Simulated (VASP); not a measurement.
# SiB3 (P6/mmm) in VASP: a series of runs

SiB3 is run at these levels: PBE; tasks: single point, relaxation of cell and atoms.

Everything below comes from runs of VASP 6.6.1. Logs are shortened: lines on timing, memory, paths and dates and some standing lists are left out, and cuts for length are marked.

### Step 1. The cell of the first run

Symmetry: P6/mmm, No. 191, hexagonal system. The conventional cell has a = 3.431 Å, b = 3.431 Å, c = 3.465 Å, α = 90.00°, β = 90.00°, γ = 120.00°. Si (site symmetry 6/mmm) has 12 B at 2.44 Å within 3.2 Å. B (site symmetry mmm) has 4 B at 1.72 Å within 2.3 Å.

The cell was generated, and may not be a known phase.

### Step 2. Single point, PBE

The input, INCAR:

```
SYSTEM = SiB3
ALGO = Normal ; EDIFF = 1E-6
ENCUT = 500 ; GGA = PE
GGA_COMPAT = .FALSE. ; ISIF = 2
ISMEAR = 0 ; LASPH = .TRUE.
LCHARG = .FALSE. ; LREAL = .FALSE.
LWAVE = .FALSE. ; NBANDS = 14
NELM = 120 ; PREC = Accurate
SIGMA = 0.1
```

The input, KPOINTS:

```
k-points
0
G
  18 18 14
  0 0 0
```

The input, POSCAR:

```
SiB3
1.0
    3.4309109011      0.0000000000      0.0000000000
   -1.7154554506      2.9712559984      0.0000000000
    0.0000000000      0.0000000000      3.4647544884
Si B
1 3
Direct
    0.0000000000      0.0000000000      0.0000000000
    0.5000000000      0.0000000000      0.5000000000
    0.0000000000      0.5000000000      0.5000000000
    0.5000000000      0.5000000000      0.5000000000
```

Potentials or basis: VASP PAW PBE potentials, release 64 (Si, B).

On the command line:

```console
cat potpaw_PBE.64/Si/POTCAR potpaw_PBE.64/B/POTCAR > POTCAR
mpirun -np 1 vasp_std > vasp.out
```

OUTCAR:

```text
SYSTEM = SiB3
   EDIFF = 1E-6
   ENCUT = 500
   GGA = PE
   ISIF = 2
   ISMEAR = 0
   LASPH = .TRUE.
   LREAL = .FALSE.
   NELM = 120
   PREC = Accurate

 ion  position               nearest neighbor table
   1  0.000  0.000  0.000-   4 2.44   4 2.44   4 2.44   4 2.44   3 2.44   3 2.44   3 2.44   3 2.44
                             2 2.44   2 2.44   2 2.44   2 2.44
   2  0.500  0.000  0.500-   3 1.72   3 1.72   4 1.72   4 1.72   1 2.44   1 2.44   1 2.44   1 2.44

   3  0.000  0.500  0.500-   2 1.72   2 1.72   4 1.72   4 1.72   1 2.44   1 2.44   1 2.44   1 2.44

   4  0.500  0.500  0.500-   2 1.72   2 1.72   3 1.72   3 1.72   1 2.44   1 2.44   1 2.44   1 2.44

  LATTYP: Found a hexagonal cell.
 ALAT       =     3.4309109011
 C/A-ratio  =     1.0098643154

  Lattice vectors:

 A1 = (   3.4309109011,   0.0000000000,   0.0000000000)
 A2 = (  -1.7154554506,   2.9712559984,   0.0000000000)
 A3 = (   0.0000000000,   0.0000000000,   3.4647544884)

Analysis of symmetry for initial positions (statically):
=====================================================================
 Subroutine PRICEL returns:
 Original cell was already a primitive cell.

 Routine SETGRP: Setting up the symmetry group for a
 hexagonal supercell.

 Subroutine GETGRP returns: Found 24 space group operations
 (whereof 24 operations were pure point group operations)
 out of a pool of 24 trial point group operations.

The static configuration has the point symmetry D_6h.

Analysis of symmetry for dynamics (positions and initial velocities):
=====================================================================
 Subroutine PRICEL returns:
 Original cell was already a primitive cell.

 Routine SETGRP: Setting up the symmetry group for a
 hexagonal supercell.

 Subroutine GETGRP returns: Found 24 space group operations
 (whereof 24 operations were pure point group operations)
 out of a pool of 24 trial point group operations.

The dynamic configuration has the point symmetry D_6h.

 Subroutine INISYM returns: Found 24 space group operations
 (whereof 24 operations are pure point group operations),
 and found     1 'primitive' translations

----------------------------------------------------------------------------------------

                                     Primitive cell

  volume of cell :      35.3201

  direct lattice vectors                    reciprocal lattice vectors
     3.430910901  0.000000000  0.000000000     0.291467785  0.168279004  0.000000000
    -1.715455451  2.971255998  0.000000000     0.000000000  0.336558008  0.000000000
     0.000000000  0.000000000  3.464754488     0.000000000  0.000000000  0.288620739

  length of vectors
     3.430910901  3.430910901  3.464754488     0.336558008  0.336558008  0.288620739

  position of ions in fractional coordinates (direct lattice)
     0.000000000  0.000000000  0.000000000
     0.500000000  0.000000000  0.500000000
     0.000000000  0.500000000  0.500000000
     0.500000000  0.500000000  0.500000000

  ion indices of the primitive-cell ions
   primitive index   ion index
                 1           1
                 2           2
                 3           3
                 4           4

----------------------------------------------------------------------------------------

 KPOINTS: k-points

Automatic generation of k-mesh.
 Grid dimensions read from file:
 generate k-points for:   18   18   14

 Generating k-lattice:

  Cartesian coordinates                     Fractional coordinates (reciprocal lattice)
     0.016192655  0.009348834  0.000000000     0.055555556 -0.000000000  0.000000000
     0.000000000  0.018697667  0.000000000     0.000000000  0.055555556  0.000000000
     0.000000000  0.000000000  0.020615767     0.000000000  0.000000000  0.071428571

  Length of vectors
     0.018697667  0.018697667  0.020615767

  Shift w.r.t. Gamma in fractional coordinates (k-lattice)
     0.000000000  0.000000000  0.000000000

 Subroutine IBZKPT returns following result:
 ===========================================

 Found    296 irreducible k-points:

 Following reciprocal coordinates:
            Coordinates               Weight
  0.000000  0.000000  0.000000      1.000000
  0.055556 -0.000000  0.000000      6.000000
  0.111111 -0.000000  0.000000      6.000000
  0.166667 -0.000000  0.000000      6.000000
  0.222222 -0.000000  0.000000      6.000000
  0.277778  0.000000  0.000000      6.000000
[... 16 lines left out ...]
  0.333333  0.111111  0.000000     12.000000
  0.388889  0.111111  0.000000     12.000000
 [... further k-points ...]
   k-points           NKPTS =    296   k-points in BZ     NKDIM =    296   number of bands    NBANDS=     14
   number of dos      NEDOS =    301   number of ions     NIONS =      4
   total plane-waves  NPLWV =  21952
   dimension x,y,z NGX =    28 NGY =   28 NGZ =   28
   dimension x,y,z NGXF=    56 NGYF=   56 NGZF=   56
   ions per type =               1   3
   NGX,Y,Z   is equivalent  to a cutoff of  13.57, 13.57, 13.43 a.u.
   NGXF,Y,Z  is equivalent  to a cutoff of  27.13, 27.13, 26.87 a.u.
 SYSTEM =  SiB3
   PREC   = accura    normal or accurate (medium, high low for compatibility)
   ISTART =      0    job   : 0-new  1-cont  2-samecut
   ICHARG =      2    charge: 1-file 2-atom 10-const
   ISPIN  =      1    spin polarized calculation?
   LNONCOLLINEAR =      F non collinear calculations
   LSORBIT =      F    spin-orbit coupling
   LASPH  =      T    aspherical Exc in radial PAW
   ENCUT  =  500.0 eV  36.75 Ry    6.06 a.u.   6.26  6.26  6.32*2*pi/ulx,y,z
   NELM   =    120;   NELMIN=  2; NELMDL= -5     # of ELM steps
   EDIFF  = 0.1E-05   stopping-criterion for ELM
   LREAL  =      F    real-space projection
   EDIFFG = 0.1E-04   stopping-criterion for IOM
   NSW    =      0    number of steps for IOM
   IBRION =     -1    ionic relax: 0-MD 1-quasi-New 2-CG
   NFREE  =      0    steps in history (QN), initial steepest desc. (CG)
   ISIF   =      2    stress and relaxation
   ISYM   =      2    0-nonsym 1-usesym 2-fastsym
   POTIM  = 0.5000    time-step for ionic-motion
   TEBEG  =    0.0;   TEEND  =   0.0 temperature during run
   PSTRESS=    0.0 pullay stress
   NELECT =      13.0000    total number of electrons
   NUPDOWN=      -1.0000    fix difference up-down
   EMIN   =  10.00;   EMAX   =-10.00  energy-range for DOS
   EFERMI =   0.00;   METHOD = LEGACY
   ISMEAR =     0;   SIGMA  =   0.10  broadening in eV -4-tet -1-fermi 0-gaus
   EFERMI_NEDOS =   21; number of points for ismear=-14 and -15
   IALGO  =     38    algorithm
   IMIX   =      4    mixing-type and parameters
     AMIX     =   0.40;   BMIX     =  1.00
     AMIX_MAG =   1.60;   BMIX_MAG =  1.00
  volume/ion in A,a.u.               =       8.83        59.59
  Fermi-wavevector in a.u.,A,eV,Ry     =   1.173227  2.217077 18.727889  1.376461
  Thomas-Fermi vector in A             =   2.309643
   LORBIT       =      0    0 simple, 1 ext, 2 COOP (PROOUT), +10 PAW based schemes
   GGA     = PE    functional components
   LHFCALC =     F    Hartree Fock is set to
   AEXX    =    0.0000 exact exchange contribution
   IVDW    =     0    specifies the selected vdW correction
   LEPSILON=     F    determine dielectric tensor
   LRPA    =     F    only Hartree local field effects (RPA)
 non-spin polarized calculation
 Gauss-broadening in eV      SIGMA  =   0.10
  energy-cutoff  :      500.00
  volume of cell :       35.32
 maximum number of plane-waves:       924
 NGX is ok and might be reduce to    28
   NGX = 13   NGY = 13   NGZ = 13

 number of electron      13.0000000 magnetization

 Free energy of the ion-electron system (eV)
  ---------------------------------------------------
  ext. energy  EPLUGINS =         0.00000000
  ---------------------------------------------------
  free energy    TOTEN  =       -23.10981184 eV

  energy without entropy =      -23.10434647  energy(sigma->0) =      -23.10707915

 E-fermi :   8.7782     XC(G=0): -11.6363

 val. band max:        8.7715076453   @ k =   0.3889   0.1111   0.2143
 cond. band min:       8.7898032576   @ k =   0.2778   0.1667   0.1429
 fundamental gap:      0.0182956123
 Fermi energy:         8.7781808767

 k-point     1 :       0.0000    0.0000    0.0000
  band No.  band energies     occupation
      1      -7.5016      2.00000
      2       0.9081      2.00000
      3       2.3444      2.00000
      4       4.3864      2.00000
      5       4.3864      2.00000
      6       5.1468      2.00000
      7       9.8417      0.00000
      8       9.8417      0.00000
      9      11.8089      0.00000
     10      15.0841      0.00000
     11      15.0841      0.00000
     12      15.6778      0.00000
     13      15.6778      0.00000
     14      17.4328      0.00000

 k-point     2 :       0.0556   -0.0000    0.0000
  band No.  band energies     occupation
      1      -7.4593      2.00000
      2       0.8467      2.00000
      3       2.3929      2.00000
      4       4.0310      2.00000
      5       4.3454      2.00000
      6       5.3240      2.00000
      7       9.9382      0.00000
      8      10.0118      0.00000
      9      12.0253      0.00000
     10      14.7752      0.00000
     11      14.9743      0.00000
     12      15.5544      0.00000
     13      15.6740      0.00000
     14      17.0602      0.00000
[... 343 lines left out ...]
      1      -5.3345      2.00000
      2      -2.5104      2.00000
      3       0.2200      2.00000
      4       4.5148      2.00000
      5       4.8434      2.00000
      6       7.6387      2.00000
      7       8.3426      2.00000
      8      10.1679      0.00000
      9      11.6555      0.00000
     10      12.6134      0.00000
     11      13.5054      0.00000
     12      16.4901      0.00000
     13      16.4978      0.00000
     14      18.8394      0.00000

 k-point    24 :       0.3889    0.1111    0.0000
  band No.  band energies     occupation
      1      -4.7240      2.00000
      2      -3.3003      2.00000
      3       0.1024      2.00000
      4       4.5092      2.00000
      5       5.5321      2.00000
      6       7.3879      2.00000
      7       8.2254      2.00000
      8       9.5268      0.00000
      9      11.5202      0.00000
     10      12.9961      0.00000
     11      13.5882      0.00000
     12      16.4325      0.00000
     13      16.5741      0.00000
     14      18.6671      0.00000

 [... further k-points ...]

------------------------ aborting loop because EDIFF is reached ----------------------------------------

  FORCE on cell =-STRESS in cart. coord.  units (eV):
  Direction    XX          YY          ZZ          XY          YZ          ZX
  --------------------------------------------------------------------------------------
  -------------------------------------------------------------------------------------
  Total        0.0013715      0.0013715     -0.0217894     -0.0000000      0.0000000      0.0000000
  in kB        0.0622136      0.0622136     -0.9884031     -0.0000000      0.0000000      0.0000000
  external PRESSURE =      -0.2879919 kB  Pullay stress =       0.0000000 kB

 VOLUME and BASIS-vectors are now :
 -----------------------------------------------------------------------------
  energy-cutoff  :      500.00
  volume of cell :       35.32
      direct lattice vectors                 reciprocal lattice vectors
     3.430910901  0.000000000  0.000000000     0.291467785  0.168279004  0.000000000
    -1.715455451  2.971255998  0.000000000     0.000000000  0.336558008  0.000000000
     0.000000000  0.000000000  3.464754488     0.000000000  0.000000000  0.288620739

 POSITION                                       TOTAL-FORCE (eV/Angst)
 -----------------------------------------------------------------------------------
      0.00000      0.00000      0.00000         0.000000      0.000000      0.000000
      1.71546      0.00000      1.73238        -0.000000      0.000000      0.000000
     -0.85773      1.48563      1.73238         0.000000      0.000000      0.000000
      0.85773      1.48563      1.73238        -0.000000      0.000000      0.000000
 -----------------------------------------------------------------------------------
    total drift:                                0.000000      0.000000      0.000000

  FREE ENERGIE OF THE ION-ELECTRON SYSTEM (eV)
  ---------------------------------------------------
  free  energy   TOTEN  =       -23.1098118395 eV

  energy  without entropy=      -23.1043464699  energy(sigma->0) =      -23.10707915
```

Run time: 83 s. Hardware: 1 thread of Intel Xeon 8481C, shared host; peak memory 0.24 GiB.

What came out:

* Free energy: -23.1098 eV
* Pressure: 0.0 GPa
* Band gap on the k mesh: zero (an odd number of electrons rules out a gap without spin polarisation)

Caveat: an odd number of electrons without spin polarisation forces a metal; a magnetic or distorted state may lie lower.

### Step 3. Relaxation of cell and atoms, PBE

This run uses another cell than the first one, of 8.63 Å³/atom.

The input, INCAR:

```
SYSTEM = SiB3
PREC = Accurate ; ENCUT = 500
EDIFF = 1E-7 ; ISMEAR = 0
SIGMA = 0.1 ; LREAL = .False.
LASPH = .True. ; NELM = 120
ALGO = Normal ; ISIF = 3
LWAVE = .False. ; LCHARG = .False.
GGA = PE ; IBRION = 2
NSW = 90 ; EDIFFG = -0.04
GGA_COMPAT = .False. ; NELMIN = 4
```

The input, KPOINTS:

```
Automatic mesh
0
Gamma
  6 6 6
  0 0 0
```

The input, POSCAR:

```
SiB3
1.0
    3.4290592009      0.0000000000      0.0000000000
   -1.7145296004      2.9696523790      0.0000000000
    0.0000000000      0.0000000000      3.3898384330
Si B
1 3
Direct
    0.0000000000      0.0000000000      0.0000000000
    0.5000000000      0.0000000000      0.5000000000
    0.0000000000      0.5000000000      0.5000000000
    0.5000000000      0.5000000000      0.5000000000
```

Potentials or basis: VASP PAW PBE potentials, release 64 (Si, B).

On the command line:

```console
cat potpaw_PBE.64/Si/POTCAR potpaw_PBE.64/B/POTCAR > POTCAR
mpirun -np 1 vasp_std > vasp.out
```

Wall time 41 s (1 thread of Intel Xeon 8481C, shared host); peak memory 0.15 GiB.

It converged, with:

| Quantity | Value |
| --- | --- |
| Free energy | -23.0895 eV |
| Relaxed volume | 8.96 Å³/atom |
| Relaxed cell | a = 3.429 Å, b = 3.429 Å, c = 3.520 Å, α = 90.00°, β = 90.00°, γ = 120.00° |
| Space group after relaxing (to 0.1 Å) | P6/mmm (No. 191) |
| Energy gained by relaxing | 8.5 meV/atom |
| Ionic steps | 7 |
| Pressure after relaxing | -0.2 GPa |
| Band gap on the k mesh | zero (an odd number of electrons rules out a gap without spin polarisation) |

Stress tensor (GPa, compression positive):
```
-0.15  0.00  0.00
 0.00 -0.15  0.00
 0.00  0.00 -0.43
```

Step by step:
| step | energy change (eV) | largest force (eV/Å) | pressure (GPa) | volume (Å³) |
| --- | --- | --- | --- | --- |
| 1 | 0.0000 | 0.0000 | 2.89 | 34.52 |
| 2 | -0.0253 | 0.0000 | 0.67 | 35.30 |
| 3 | -0.0312 | 0.0000 | -0.48 | 35.71 |
| 4 | -0.0265 | 0.0000 | -2.91 | 36.55 |
| 5 | -0.0324 | 0.0000 | -1.28 | 35.98 |
| 6 | -0.0323 | 0.0000 | 0.87 | 35.71 |
| 7 | -0.0338 | 0.0000 | -0.25 | 35.85 |

Final structure:
```
Si B
1.0
     3.42900    0.00000    0.00000
    -1.71450    2.96960    0.00000
     0.00000    0.00000    3.52045
Si B
1 3
Direct
  0.00000 0.00000 0.00000
  0.50000 0.00000 0.50000
  0.00000 0.50000 0.50000
  0.50000 0.50000 0.50000
```

Levels at points of the mesh, in eV from the Fermi level:
```
           k point  band 3  band 4  band 5  band 6  band 7  band 8  band 9  band 10
(0.00, 0.00, 0.00)   -6.44   -4.16   -4.16   -3.82    1.29    1.29    3.28     6.36
(0.50, 0.00, 0.00)   -7.49   -5.17   -2.85   -2.15   -0.24    0.07    4.28     5.37
(0.00, 0.00, 0.50)   -7.60   -3.40   -3.40    2.76    2.76    2.92    2.95     2.95
(0.50, 0.00, 0.50)   -7.97   -7.21   -6.64   -3.93   -0.67    1.38    5.81     7.18
```

Caveat: an odd number of electrons without spin polarisation forces a metal; a magnetic or distorted state may lie lower.

The gap in the log of VASP goes by the Fermi energy; the results here count the filled bands.